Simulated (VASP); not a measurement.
```
MnAs
1.0
    1.82913    -3.16815     0.00000
    1.82913     3.16815     0.00000
    0.00000     0.00000     5.49444
Mn As
2 2
Direct
  0.00000   0.00000   0.50000
  0.00000   0.00000   0.00000
  0.33333   0.66667   0.25000
  0.66667   0.33333   0.75000
```
Starting moments (μB, in the order of the record's atoms Mn Mn As As): 2.8 2.8 -0.1 -0.1.

All values below come from optB88-vdW, VASP's PBE PAW potentials (set 64) (plane waves; VASP 6.6.1). Numerical set-up: 520 eV cut-off, 11×11×6 Γ-centred mesh, tetrahedra with Blöchl corrections, potentials Mn_pv As.

The cores are frozen, which limits the accuracy of field gradients.

Task: Give the principal components of the electric field gradient (V/Å²) and the asymmetry η at each nucleus.

Result: 
| atom | Vxx | Vyy | Vzz | η |
|---|---|---|---|---|
| Mn1 | 23.0 | 23.0 | -46.0 | 0.00 |
| Mn2 | 23.0 | 23.0 | -46.0 | 0.00 |
| As3 | -8.6 | -8.6 | 17.3 | 0.00 |
| As4 | -8.6 | -8.6 | 17.3 | 0.00 |

The compound is MnAs in the NiAs type structure. It was relaxed first, which changed the volume by -7 %.
